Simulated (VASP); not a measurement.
# CaTlBr3 (P4/mmm) in VASP: single point with HSE06

Aim: the single point of CaTlBr3 with HSE06.

Program: VASP 6.6.1. These are calculated values, not measurements. Logs are shortened: lines on timing, memory, paths and dates and some standing lists are left out, and cuts for length are marked.

## Step 1: The cell of the first run

The structure is tetragonal, space group P4/mmm (No. 123). Conventional cell: a = 5.631 Å, b = 5.631 Å, c = 5.575 Å, α = 90.00°, β = 90.00°, γ = 90.00°. Tl (site symmetry 4/mmm) has 12 Br at 3.96 to 3.98 Å and 8 Ca at 4.86 Å within 5.2 Å. Within 3.7 Å of Ca (site symmetry 4/mmm) lie 6 Br at 2.79 to 2.82 Å. Within 3.7 Å of Br (site symmetry mmm) lie 2 Ca at 2.82 Å. Br (site symmetry 4/mmm) has 2 Ca at 2.79 Å within 3.7 Å.

## Step 2: Single point, HSE06 (uniaxial x strain -1.0%)

POSCAR

```
CaTlBr3
1.0
    5.5747394824      0.0000000000      0.0000000000
    0.0000000000      5.6310499822      0.0000000000
    0.0000000000      0.0000000000      5.6310499822
Tl Ca Br
1 1 3
Direct
    0.0000000000      0.0000000000      0.0000000000
    0.5000000000      0.5000000000      0.5000000000
    0.5000000000      0.5000000000      0.0000000000
    0.5000000000      0.0000000000      0.5000000000
    0.0000000000      0.5000000000      0.5000000000
```

INCAR.step1

```
SYSTEM = CaTlBr3
PREC = Accurate
ENCUT = 520
EDIFF = 1E-5
ISMEAR = 0
SIGMA = 0.01
LREAL = .False.
LASPH = .True.
NELM = 80
ALGO = Normal
ISIF = 2
LWAVE = .True.
LCHARG = .False.
GGA = PE
NBANDS = 30
KPAR = 4
```

INCAR.step2

```
SYSTEM = CaTlBr3
PREC = Accurate
ENCUT = 520
EDIFF = 1E-6
ISMEAR = 0
SIGMA = 0.01
LREAL = .False.
LASPH = .True.
NELM = 80
ALGO = Normal
ISIF = 2
LWAVE = .False.
LCHARG = .False.
GGA = PE
LHFCALC = .True.
HFSCREEN = 0.2079
PRECFOCK = Fast
ISTART = 1
NBANDS = 30
KPAR = 4
```

KPOINTS

```
Automatic mesh
0
Gamma
  4 4 4
  0 0 0
```

Potentials or basis: VASP PAW PBE potentials, release 64 (Tl_d, Ca_sv, Br).

On the command line:

```sh
$ cat potpaw_PBE.64/Tl_d/POTCAR potpaw_PBE.64/Ca_sv/POTCAR potpaw_PBE.64/Br/POTCAR > POTCAR
$ cp INCAR.step1 INCAR
$ mpirun -np 4 vasp_std > vasp.out
$ cp INCAR.step2 INCAR
$ mpirun -np 4 vasp_std > vasp.out
```

OUTCAR:

```text
SYSTEM = CaTlBr3
   PREC = Accurate
   ENCUT = 520
   EDIFF = 1E-6
   ISMEAR = 0
   LREAL = .False.
   LASPH = .True.
   NELM = 80
   ISIF = 2
   GGA = PE
   LHFCALC = .True.
   HFSCREEN = 0.2079
   PRECFOCK = Fast
   ISTART = 1

 ion  position               nearest neighbor table
   1  0.000  0.000  0.000-
   2  0.500  0.500  0.500-   5 2.79   5 2.79   3 2.82   3 2.82   4 2.82   4 2.82
   3  0.500  0.500  0.000-   2 2.82   2 2.82
   4  0.500  0.000  0.500-   2 2.82   2 2.82
   5  0.000  0.500  0.500-   2 2.79   2 2.79

  LATTYP: Found a simple tetragonal cell.
 ALAT       =     5.6310499822
 C/A-ratio  =     0.9900000000

  Lattice vectors:

 A1 = (   0.0000000000,   5.6310499822,   0.0000000000)
 A2 = (   0.0000000000,   0.0000000000,   5.6310499822)
 A3 = (   5.5747394824,   0.0000000000,   0.0000000000)

Analysis of symmetry for initial positions (statically):
=====================================================================
 Subroutine PRICEL returns:
 Original cell was already a primitive cell.

 Routine SETGRP: Setting up the symmetry group for a
 simple tetragonal supercell.

 Subroutine GETGRP returns: Found 16 space group operations
 (whereof 16 operations were pure point group operations)
 out of a pool of 16 trial point group operations.

The static configuration has the point symmetry D_4h.

Analysis of symmetry for dynamics (positions and initial velocities):
=====================================================================
 Subroutine PRICEL returns:
 Original cell was already a primitive cell.

 Routine SETGRP: Setting up the symmetry group for a
 simple tetragonal supercell.

 Subroutine GETGRP returns: Found 16 space group operations
 (whereof 16 operations were pure point group operations)
 out of a pool of 16 trial point group operations.

The dynamic configuration has the point symmetry D_4h.

 Subroutine INISYM returns: Found 16 space group operations
 (whereof 16 operations are pure point group operations),
 and found     1 'primitive' translations

----------------------------------------------------------------------------------------

                                     Primitive cell

  volume of cell :     176.7679

[... 92 lines left out ...]
   NFREE  =      0    steps in history (QN), initial steepest desc. (CG)
   ISIF   =      2    stress and relaxation
   ISYM   =      3    0-nonsym 1-usesym 2-fastsym
   POTIM  = 0.5000    time-step for ionic-motion
   TEBEG  =    0.0;   TEEND  =   0.0 temperature during run
   PSTRESS=    0.0 pullay stress
   NELECT =      44.0000    total number of electrons
   NUPDOWN=      -1.0000    fix difference up-down
   EMIN   =  10.00;   EMAX   =-10.00  energy-range for DOS
   EFERMI =   0.00;   METHOD = LEGACY
   ISMEAR =     0;   SIGMA  =   0.01  broadening in eV -4-tet -1-fermi 0-gaus
   EFERMI_NEDOS =   21; number of points for ismear=-14 and -15
   IALGO  =     38    algorithm
   IMIX   =      1    mixing-type and parameters
     AMIX     =   0.40;   BMIX     =  1.00
     AMIX_MAG =   1.60;   BMIX_MAG =  1.00
  volume/ion in A,a.u.               =      35.35       238.58
  Fermi-wavevector in a.u.,A,eV,Ry     =   1.029812  1.946062 14.429152  1.060513
  Thomas-Fermi vector in A             =   2.163878
   LORBIT       =      0    0 simple, 1 ext, 2 COOP (PROOUT), +10 PAW based schemes
   GGA     = PE    functional components
   LHFCALC =     T    Hartree Fock is set to
   PRECFOCK=fast      Normal, Fast or Accurate (Low or Medium for compatibility)
   ENCUT4O =  -1.0   cutoff for four orbital integrals eV
   NKREDX  =     1    reduce k-point grid by
   NKREDY  =     1    reduce k-point grid by
   NKREDZ  =     1    reduce k-point grid by
   AEXX    =    0.2500 exact exchange contribution
   HFSCREEN=    0.2079 screening length (either q_TF or 0.3 A-1)
   HFSCREENC=   0.2079 screening length for correlation (either q_TF or 0.3 A-1)
   ENCUTFOCK=  -1.0 apply spherical cutoff to Coloumb kernel
   IVDW    =     0    specifies the selected vdW correction
   LEPSILON=     F    determine dielectric tensor
   LRPA    =     F    only Hartree local field effects (RPA)
 non-spin polarized calculation
 Gauss-broadening in eV      SIGMA  =   0.01
  energy-cutoff  :      520.00
  volume of cell :      176.77
 maximum number of plane-waves:      4779
 NGX is ok and might be reduce to    42
  NGX = 24; NGY = 24; NGZ = 24

 number of electron      43.9999994 magnetization

 Free energy of the ion-electron system (eV)
  ---------------------------------------------------
  ext. energy  EPLUGINS =         0.00000000
  ---------------------------------------------------
  free energy    TOTEN  =       -19.47188405 eV

  energy without entropy =      -19.47188405  energy(sigma->0) =      -19.47188405

 E-fermi :  -0.6352     XC(G=0):  -6.6266

 val. band max:       -0.7632196736   @ k =   0.5000   0.5000   0.5000
 cond. band min:       3.5646035030   @ k =   0.5000   0.0000   0.0000
 fundamental gap:      4.3278231766
 Fermi energy:        -0.6351843791

 k-point     1 :       0.0000    0.0000    0.0000
  band No.  band energies     occupation
      1     -42.4528      2.00000
      2     -22.0522      2.00000
      3     -22.0448      2.00000
      4     -22.0448      2.00000
      5     -15.0540      2.00000
      6     -14.6328      2.00000
[... 583 lines left out ...]
     29       7.7619      0.00000
     30       7.7789      0.00000

------------------------ aborting loop because EDIFF is reached ----------------------------------------

  FORCE on cell =-STRESS in cart. coord.  units (eV):
  Direction    XX          YY          ZZ          XY          YZ          ZX
  --------------------------------------------------------------------------------------
  -------------------------------------------------------------------------------------
  Total        1.2318674      0.7220433      0.7220433      0.0000000      0.0000000     -0.0000000
  in kB       11.1653208      6.5444099      6.5444099      0.0000000      0.0000000     -0.0000000
  external PRESSURE =       8.0847135 kB  Pullay stress =       0.0000000 kB

 VOLUME and BASIS-vectors are now :
 -----------------------------------------------------------------------------
  energy-cutoff  :      520.00
  volume of cell :      176.77
      direct lattice vectors                 reciprocal lattice vectors
     5.574739482  0.000000000  0.000000000     0.179380580  0.000000000  0.000000000
     0.000000000  5.631049982  0.000000000     0.000000000  0.177586774  0.000000000
     0.000000000  0.000000000  5.631049982     0.000000000  0.000000000  0.177586774

 POSITION                                       TOTAL-FORCE (eV/Angst)
 -----------------------------------------------------------------------------------
      0.00000      0.00000      0.00000         0.000000      0.000000      0.000000
      2.78737      2.81552      2.81552         0.000000      0.000000      0.000000
      2.78737      2.81552      0.00000         0.000000      0.000000      0.000000
      2.78737      0.00000      2.81552         0.000000      0.000000      0.000000
      0.00000      2.81552      2.81552         0.000000      0.000000      0.000000
 -----------------------------------------------------------------------------------
    total drift:                                0.000021      0.000011      0.000035

  FREE ENERGIE OF THE ION-ELECTRON SYSTEM (eV)
  ---------------------------------------------------
  free  energy   TOTEN  =       -19.4718840516 eV

  energy  without entropy=      -19.4718840516  energy(sigma->0) =      -19.47188405
```

Run time: 16 min. Hardware: 4 MPI ranks of Intel Xeon 6975P-C (Granite Rapids), shared host; peak memory 0.47 GiB.

What came out:

```yaml
Free_energy: -19.4719 eV
Pressure: 0.8 GPa
Band_gap_on_the_k_mesh: 4.33 eV (least direct gap 4.78 eV)
```

Levels at points of the mesh, in eV from the valence-band top:
```csv
k point,band 19,band 20,band 21,band 22,band 23,band 24,band 25,band 26
"(0.00, 0.00, 0.00)",-0.66,-0.40,-0.40,-0.40,6.25,6.25,6.26,6.26
"(0.50, 0.00, 0.00)",-0.80,-0.60,-0.46,-0.46,4.33,5.61,5.61,6.38
"(0.00, 0.50, 0.00)",-0.80,-0.62,-0.45,-0.44,4.36,5.64,5.65,6.37
"(0.50, 0.50, 0.00)",-1.19,-1.06,-1.04,0.00,5.04,5.33,5.36,7.64
"(0.00, 0.50, 0.50)",-1.19,-1.03,-1.03,-0.02,5.08,5.31,5.31,7.62
"(0.50, 0.50, 0.50)",-1.53,-0.02,0.00,0.00,6.09,6.09,6.09,8.16
```

Caveat: the cell differs from its parent crystal (uniaxial x strain -1.0%); the PAW data sets were made with another functional, which shifts forces and pressure a little; spin-orbit coupling is left out, which moves the levels of the heavy elements. A k mesh can miss the band edges.
